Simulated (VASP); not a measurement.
# Band edges against the vacuum: InSb(110), part 3 of 3

Where do the bulk band edges lie against the vacuum outside InSb(110)?

VASP 6.6.1; PBE; plane waves and PAW (In, Sb).

So far, gap on the k-mesh (eV): step 5 (surface relaxation) 0.190.

## 6. Vacuum level and density of states

A static run writes the electrostatic potential without exchange and correlation (LVHAR), which is flat in the vacuum and gives the level to count from. The dipole correction cancels the field that unlike faces would set up across the vacuum.

INCAR reads:

```
SYSTEM = InSb
PREC = Normal
ENCUT = 320
EDIFF = 1E-06
NELM = 120
ISMEAR = 0
SIGMA = 0.03
LREAL = Auto
ALGO = Fast
GGA = PE
NBANDS = 54
LORBIT = 11
LWAVE = .FALSE.
LCHARG = .TRUE.
KPAR = 2
IDIPOL = 3
LDIPOL = .TRUE.
DIPOL = 0.5 0.5 0.5
LVHAR = .TRUE.
LVACPOTAV = .TRUE.
NEDOS = 1500
```

POSCAR reads:

```
InSb
1.0
    4.7066070515      0.0000000000      0.0000000000
    0.0000000000      6.6561475250      0.0000000000
    0.0000000000      0.0000000000     34.8264282060
In Sb
9 9
Direct
    0.0000000000      0.0590801490      0.2456501578
    0.5000000000      0.4809911094      0.2935153136
    0.0000000000      0.9907442946      0.3652764067
    0.5000000000      0.4913641922      0.4313040620
    0.0000000000      0.9954516992      0.5000000000
    0.5000000000      0.4913641922      0.5686959380
    0.0000000000      0.9907442946      0.6347235933
    0.5000000000      0.4809911094      0.7064846864
    0.0000000000      0.0590801490      0.7543498422
    0.0000000000      0.7318337894      0.2982071303
    0.5000000000      0.2667931602      0.2212759855
    0.0000000000      0.7419933428      0.4326255604
    0.5000000000      0.2414060489      0.3634089913
    0.0000000000      0.7419933428      0.5673744396
    0.5000000000      0.2461361276      0.5000000000
    0.0000000000      0.7318337894      0.7017928697
    0.5000000000      0.2414060489      0.6365910087
    0.5000000000      0.2667931602      0.7787240145
```

KPOINTS reads:

```
Automatic mesh
0
Gamma
5 4 1
0 0 0
```

KPOINTS_OPT reads:

```
Line mode
14
Line-mode
Reciprocal
  0.00000000   0.00000000   0.00000000 GAMMA
  0.50000000   0.00000000   0.00000000 X

  0.50000000   0.00000000   0.00000000 X
  0.50000000   0.50000000   0.00000000 S

  0.50000000   0.50000000   0.00000000 S
  0.00000000   0.50000000   0.00000000 Y

  0.00000000   0.50000000   0.00000000 Y
  0.00000000   0.00000000   0.00000000 GAMMA

  0.00000000   0.00000000   0.00000000 GAMMA
  0.50000000   0.50000000   0.00000000 S
```

PAW data sets: In and Sb (PBE family, release 64).

Run with:

```
mpirun -np 4 vasp_std
```

Log:

```text
[banner, memory and clock lines left out]
running    4 mpi-ranks, on    1 nodes
 distrk:  each k-point on    2 cores,    2 groups
 distr:  one band on    1 cores,    2 groups

 POSCAR found type information on POSCAR InSb
 POSCAR found :  2 types and      18 ions
 LDA part: xc-table for (Slater+PW92), standard interpolation
 POSCAR, INCAR and KPOINTS ok, starting setup
 FFT: planning ... GRIDC
 FFT: planning ... GRID_SOFT
 FFT: planning ... GRID
 WAVECAR not read
 entering main loop
       N       E                     dE             d eps       ncg     rms          rms(c)
DAV:   1     0.277933278950E+03    0.27793E+03   -0.16139E+04   980   0.645E+02
DAV:   2    -0.308156605430E+02   -0.30875E+03   -0.29823E+03  1248   0.131E+02
DAV:   3    -0.609674218859E+02   -0.30152E+02   -0.29727E+02  1202   0.428E+01
DAV:   4    -0.621416589402E+02   -0.11742E+01   -0.11707E+01  1304   0.963E+00
DAV:   5    -0.621870316468E+02   -0.45373E-01   -0.45359E-01  1336   0.213E+00    0.115E+01
RMM:   6    -0.612324739247E+02    0.95456E+00   -0.96774E-01   989   0.209E+00    0.661E+00
RMM:   7    -0.609788750192E+02    0.25360E+00   -0.16531E+00  1102   0.268E+00    0.101E+00
RMM:   8    -0.609581859048E+02    0.20689E-01   -0.15961E-01  1094   0.126E+00    0.499E-01
RMM:   9    -0.609624429782E+02   -0.42571E-02   -0.36324E-02  1267   0.624E-01    0.303E-01
RMM:  10    -0.609639246634E+02   -0.14817E-02   -0.76135E-03  1298   0.280E-01    0.764E-02
RMM:  11    -0.609642541625E+02   -0.32950E-03   -0.17049E-03  1362   0.125E-01    0.460E-02
RMM:  12    -0.609644557383E+02   -0.20158E-03   -0.37648E-04  1245   0.549E-02    0.225E-02
RMM:  13    -0.609646338835E+02   -0.17815E-03   -0.12467E-04  1201   0.328E-02    0.148E-02
RMM:  14    -0.609646828472E+02   -0.48964E-04   -0.35372E-05  1317   0.165E-02    0.899E-03
RMM:  15    -0.609647621129E+02   -0.79266E-04   -0.13689E-05  1089   0.967E-03    0.773E-03
RMM:  16    -0.609648292191E+02   -0.67106E-04   -0.18417E-05  1146   0.849E-03    0.500E-03
RMM:  17    -0.609648379645E+02   -0.87455E-05   -0.25412E-06   936   0.367E-03    0.251E-03
RMM:  18    -0.609648559854E+02   -0.18021E-04   -0.50624E-06  1021   0.378E-03    0.132E-03
RMM:  19    -0.609648629130E+02   -0.69276E-05   -0.54632E-07   763   0.176E-03    0.112E-03
RMM:  20    -0.609648804678E+02   -0.17555E-04   -0.54419E-07   738   0.136E-03    0.860E-04
RMM:  21    -0.609648845924E+02   -0.41246E-05   -0.11651E-07   510   0.905E-04    0.690E-04
RMM:  22    -0.609648900052E+02   -0.54128E-05   -0.26932E-07   571   0.971E-04    0.255E-04
RMM:  23    -0.609648902965E+02   -0.29126E-06   -0.62873E-09   333   0.647E-04
|                                                                             |
|           W    W    AA    RRRRR   N    N  II  N    N   GGGG   !!!           |
|           W    W   A  A   R    R  NN   N  II  NN   N  G    G  !!!           |
|           W    W  A    A  R    R  N N  N  II  N N  N  G       !!!           |
|           W WW W  AAAAAA  RRRRR   N  N N  II  N  N N  G  GGG   !            |
|           WW  WW  A    A  R   R   N   NN  II  N   NN  G    G                |
|           W    W  A    A  R    R  N    N  II  N    N   GGGG   !!!           |
|                                                                             |
|     Did not find any points to average over, which means that no vacuum     |
|     field-free region was found. Please increase the size of  your cell     |
|     in the dimension of the dipole correction to obtain accurate            |
|     workfunction values.                                                    |
|                                                                             |

   1 F= -.60964890E+02 E0= -.60964890E+02  d E =-.734448E-07
 Start KPOINTS_OPT (optional k-point list driver)
k-point batch [1-9\70]
       N       E                     dE             ncg
DAV:   1     0.641754555213E+03   -0.18546E+04      972
DAV:   2    -0.216128370958E+04   -0.28030E+04     1240
DAV:   3    -0.245422964431E+04   -0.29295E+03     1200
DAV:   4    -0.246593287012E+04   -0.11703E+02     1296
DAV:   5    -0.246633344913E+04   -0.40058E+00     1328
DAV:   6    -0.246635348030E+04   -0.20031E-01     1400
DAV:   7    -0.246635424945E+04   -0.76916E-03     1368
DAV:   8    -0.246635427079E+04   -0.21334E-04     1288
DAV:   9    -0.246635427198E+04   -0.11932E-05     1048
DAV:  10    -0.246635427207E+04   -0.85555E-07      760
[...]
k-point batch [64-70\70]
       N       E                     dE             ncg
DAV:   1     0.142519956208E+04   -0.85538E+04      756
DAV:   2    -0.666442910024E+03   -0.20916E+04     1010
DAV:   3    -0.865131129977E+03   -0.19869E+03      920
DAV:   4    -0.872464831586E+03   -0.73337E+01     1024
DAV:   5    -0.872748428756E+03   -0.28360E+00     1056
DAV:   6    -0.872758975259E+03   -0.10547E-01     1008
DAV:   7    -0.872759660714E+03   -0.68545E-03     1088
DAV:   8    -0.872759678394E+03   -0.17680E-04      912
DAV:   9    -0.872759679390E+03   -0.99654E-06      784
```

Run time: 3.5 min. Hardware: 4 MPI ranks of Intel Xeon 6975P-C (Granite Rapids), shared host; peak memory 1.5 GiB; 14 min of CPU time.

OUTCAR, selected parts (step 6):

```text
   NELECT =      72.0000    total number of electrons

 E-fermi :   0.3943

 k-point     1 :       0.0000    0.0000    0.0000
  band No.  band energies     occupation
    ...
     32       0.0207      2.00000
     33       0.0368      2.00000
     34       0.0702      2.00000
     35       0.1989      2.00000
     36       0.2992      1.99999
     37       0.4894      0.00001
     38       1.2030      0.00000
     39       1.4842      0.00000
     40       1.5902      0.00000
     41       1.6993      0.00000
    ...

  Total       -1.8266356     -1.5574592     -0.8428629      0.0000000      0.0000000      0.0000000
  in kB       -2.6823946     -2.2871120     -1.2377351      0.0000000      0.0000000      0.0000000
  external PRESSURE =      -2.0690806 kB  Pullay stress =       0.0000000 kB

 POSITION                                       TOTAL-FORCE (eV/Angst)
 -----------------------------------------------------------------------------------
      0.00000      0.39325      8.55512        -0.000000      0.007416      0.002960
      2.35330      3.20155     10.22209         0.000000     -0.011628      0.017757
      0.00000      6.59454     12.72127        -0.000000     -0.013582     -0.009316
      2.35330      3.27059     15.02078        -0.000000      0.000168      0.023582
      0.00000      6.62587     17.41321        -0.000000     -0.008577      0.000000
      2.35330      3.27059     19.80565        -0.000000      0.000168     -0.023582
      0.00000      6.59454     22.10516        -0.000000     -0.013582      0.009316
      2.35330      3.20155     24.60434         0.000000     -0.011628     -0.017757
      0.00000      0.39325     26.27131        -0.000000      0.007416     -0.002960
      0.00000      4.87119     10.38549        -0.000000      0.020664      0.020664
      2.35330      1.77581      7.70625        -0.000000      0.011902      0.004903
      0.00000      4.93882     15.06680        -0.000000     -0.016806      0.017775
      2.35330      1.60683     12.65624        -0.000000      0.020803      0.003050
      0.00000      4.93882     19.75963        -0.000000     -0.016806     -0.017775
      2.35330      1.63832     17.41321        -0.000000     -0.029294      0.000000
      0.00000      4.87119     24.44094         0.000000      0.020664     -0.020664
      2.35330      1.60683     22.17019        -0.000000      0.020803     -0.003050
      2.35330      1.77581     27.12018        -0.000000      0.011902     -0.004903
 -----------------------------------------------------------------------------------
    total drift:                               -0.000000     -0.043344      0.000002

  FREE ENERGIE OF THE ION-ELECTRON SYSTEM (eV)
  ---------------------------------------------------
  free  energy   TOTEN  =       -60.9648902965 eV

  energy  without entropy=      -60.9648902230  energy(sigma->0) =      -60.96489026

 vacuum level on the upper side and lower side of the slab         4.805         4.805

[... 8 parts as in an earlier step ...]

[... 10 further parts left out ...]
```

Numbers from this step:

* electronic cycles: 23
* Fermi energy: 0.3943 eV
* least gap on mesh and path: 0.1902 eV
* least direct gap on mesh and path: 0.1902 eV
* vacuum levels: 4.805, 4.805 eV
* ionisation potentials of the upper and lower face: 4.506, 4.506 eV
* electron affinities of the upper and lower face: 4.316, 4.316 eV

Electronic bands along the path, in eV, zero at the valence-band top; v1 is the highest filled band, c1 the lowest empty one:

```
          point     v4     v3     v2     v1    c1    c2    c3    c4
              Γ  -0.26  -0.23  -0.10   0.00  0.19  0.90  1.19  1.29
0.54 of the way  -1.09  -0.96  -0.77  -0.45  1.27  1.40  1.56  1.70
              X  -1.33  -1.07  -0.97  -0.84  0.86  0.87  1.35  1.49
0.54 of the way  -1.11  -1.09  -0.86  -0.77  0.97  1.09  1.45  1.56
              S  -1.04  -0.97  -0.72  -0.68  0.51  0.93  1.06  1.77
0.46 of the way  -0.92  -0.89  -0.68  -0.66  1.35  1.48  1.48  1.71
              Y  -0.86  -0.83  -0.77  -0.74  0.51  0.64  0.77  1.02
0.46 of the way  -0.51  -0.50  -0.45  -0.45  0.75  0.78  1.01  1.04
              Γ  -0.26  -0.23  -0.10   0.00  0.19  0.90  1.19  1.29
0.46 of the way  -0.86  -0.77  -0.50  -0.46  1.02  1.46  1.54  1.72
              S  -1.04  -0.97  -0.72  -0.68  0.51  0.93  1.06  1.77
```

Of the projections kept (In, Sb), the largest for each band there; the rest of the weight can lie on other orbitals:

```
point       v4       v3       v2       v1       c1       c2       c3       c4
    Γ  Sb 0.65  Sb 0.55  Sb 0.61  Sb 0.63  Sb 0.51  In 0.50  In 0.53  In 0.62
    X  Sb 0.52  Sb 0.51  Sb 0.60  Sb 0.59  In 0.84  In 0.85  In 0.65  In 0.60
    S  Sb 0.51  Sb 0.53  Sb 0.58  Sb 0.61  In 0.72  In 0.59  In 0.68  In 0.55
    Y  Sb 0.52  Sb 0.52  Sb 0.54  Sb 0.55  In 0.69  In 0.62  In 0.71  In 0.54
    Γ  Sb 0.65  Sb 0.55  Sb 0.61  Sb 0.63  Sb 0.51  In 0.50  In 0.53  In 0.62
    S  Sb 0.51  Sb 0.53  Sb 0.58  Sb 0.61  In 0.72  In 0.59  In 0.68  In 0.55
```

The planar average of the electrostatic potential oscillates, so the rows of the table below give means over windows of 2.39 Å about each position, cut where the curve ends. Its maxima inside the range that stand out by 2 % of the span (Å: eV): 9.1: -1.11, 11.5: 1.19, 13.8: 0.968, 16.2: 1.13, 18.6: 1.13, 21.0: 0.968, 23.3: 1.19, 25.7: -1.11. Its minima: 7.9: -5.83, 10.3: -8.00, 12.6: -7.78, 15.0: -7.83, 17.4: -7.84, 19.8: -7.83, 22.2: -7.78, 24.5: -8.00, 26.9: -5.83.

Zero at the Fermi level. The planar average of the electrostatic potential by height; means over each step:

height (Å), planar average of the electrostatic potential (eV) and a bar from the least value:
```
     1.20       4.41 ##############################
     3.58       4.41 ##############################
     5.97       3.51 ###########################
     8.36      -3.15 ###
    10.75      -3.58 ##
    13.14      -3.41 ###
    15.53      -3.41 ###
    17.92      -3.40 ###
    20.31      -3.43 ###
    22.70      -3.42 ###
    25.09      -4.15 
    27.48      -1.41 ##########
    29.87       4.35 ##############################
    32.26       4.41 ##############################
    34.65       4.41 ##############################
```

Density of states in the PAW spheres, an atom over height of the layer and energy from the Fermi level.

Ten even steps from '0' (0.00 states/eV) to '9' (0.97 states/eV), each cell a mean:
```
000000000000000
000000000000000
111211211112111
752433323344257
745444555544547
657555565555756
346556555655643
234455455544432
122234333322221
000000000000000
011000000000110
121001000000121
141112111201141
154133122411451
299258255822992
157159266921751
000000000000000
000000000000000
000000000000000
000000000000000
000000000000000
000000000000000
```
Columns: height of the layer (Å) from 7.7 to 27.1 (not evenly spaced); rows upwards: energy from the Fermi level (eV) from -7.9 to 0.5.

Electrostatic potential energy in the cb plane at fractional x = 0.000, with atoms of In and Sb within 0.2 Å of it. With pseudopotentials it is smooth inside the atoms' cores, unlike the true potential.

Ten even steps from '0' (-56 eV) to '9' (5 eV), each cell a mean:
```
99999999999999999999865456899998643346899999
99999999999999999999987778887888754457887778
99999999999999999999999998732368876678852126
99999999999999999999999998300027998899720003
99999999999999999999999998200007999999710001
99999999999999999999999998300027999999720003
99999999999999999999999999731268999999863247
99999999999999999999999999887789999999998889
99999999999999999999999999999999999999999999
99999999999999999999999999999999999999999999
99999999999999999999999999999999999999999999
99999999999999999999999999999999999999999999
99999999999999999999999999999999999999999999
99999999999999999999998788999999999999999999
99999999999999999999976557899999988889999999
99999999999999999999864345799999876678999999
99999999999999999999753334799999754457999999
99999999999999999999754335799998643346899999
```
Columns run along c (16.0 Å, from fractional 0.00 to 0.46 of the cell; values clipped at the 3rd and 97th percentile), rows up along b (6.7 Å). Atoms in or near the plane, at fractional coordinates: In at (0.25, 0.06), In at (0.37, 0.99), Sb at (0.30, 0.73), Sb at (0.43, 0.74).

Valence density in the cb plane at fractional x = 0.000, with atoms of In and Sb within 0.2 Å of it. It is the smooth field of the valence electrons, not physical close to the nuclei.

Ten even steps from '0' (-0.28 e/Å³) to '9' (0.40 e/Å³), each cell a mean:
```
44444444444444444444556567776666653356666666
44444444444444444444455678888887765567888888
44444444444444444444445568999998766667999899
44444444444444444444444568974699765567995369
44444444444444444444444568940389655556983049
44444444444444444444444457963598654456896479
44444444444444444444444456898987544445689998
44444444444444444444444445688875444444567876
44444444444444444444444444566654444444455655
44444444444444444444444444445444444444444444
44444444444444444444444444444444444444444444
44444444444444444444444444444444444444444444
44444444444444444444445554444444444444444444
44444444444444444444556655444444455544444444
44444444444444444444566665544444555555444444
44444444444444444445565455544445566665444444
44444444444444444445564345554445665566544444
44444444444444444444565446655556653356655555
```
Columns run along c (16.0 Å, from fractional 0.00 to 0.46 of the cell), rows up along b (6.7 Å). Atoms in or near the plane, at fractional coordinates: In at (0.25, 0.06), In at (0.37, 0.99), Sb at (0.30, 0.73), Sb at (0.43, 0.74).

The map of layer states is cut here 0.5 eV above the Fermi level, so it leaves out the states above that.

The vacuum level lies 4.51 eV above the highest filled level at the upper face; both faces agree, as the slab has next to no dipole.

The program found no field-free point at its default tolerance, but its printed level agrees with the flat part of the planar average.

## 7. Lining up bulk and slab

This step: band edges against the vacuum, PBE; plane waves and PAW (VASP 6.6.1).

Derived from the runs above.

Numbers from this step:

```yaml
ionisation_energy: 4.470 eV
offset_spread: 0.009400 eV
bulk_gap: 0 eV
slab_gap: 0.1902 eV
buckling: 0.8489 Å
tilt: 31.55 degree
surface_energy_relaxed: 0.3755 J/m²
```

The averaged core potentials of the four middle atoms lie -3.063 eV from those of the bulk run. The Fermi level of the gapless bulk (3.398 eV), moved by that offset, is taken from the upper vacuum level (4.805 eV).

## 8. What came out

```
ionisation energy       : 4.47 eV
buckling                : 0.849 Å
surface energy, relaxed : 0.375 J/m²
```

In words: The bulk Fermi level lies 4.47 eV below the vacuum of InSb(110); the bulk gap is closed at this level, so no affinity is given. The top layer buckles by 0.85 Å, a tilt of 32°, with Sb outermost, as the anion takes the dangling-bond electrons and the cation flattens towards sp². The surface costs 0.38 J/m². The offsets of the four middle atoms spread by 0.01 eV; a shift common to all four would not show in it. One thickness was run. Semilocal band edges put the valence top too high and the gap too small. Spin-orbit coupling, left out here, would raise the valence top further.

[Lines on the potential files, build, host, timing and source positions are cut from VASP's logs without a mark.]

[Logs are printed without paths, hosts, clocks, repeated set-up lines and the standing remarks that a program may print on its own settings, such as how far it seeks lower states.]

[Hosts, paths, dates, database ids (printed as entryN), source tags and the programs' standing remarks are cut or masked in the printed files.]

[Runs that stopped without an error message from VASP are left out.]

[In band tables of VASP the shares of atoms and orbitals are scaled to a sum of 1 inside the atoms' spheres.]
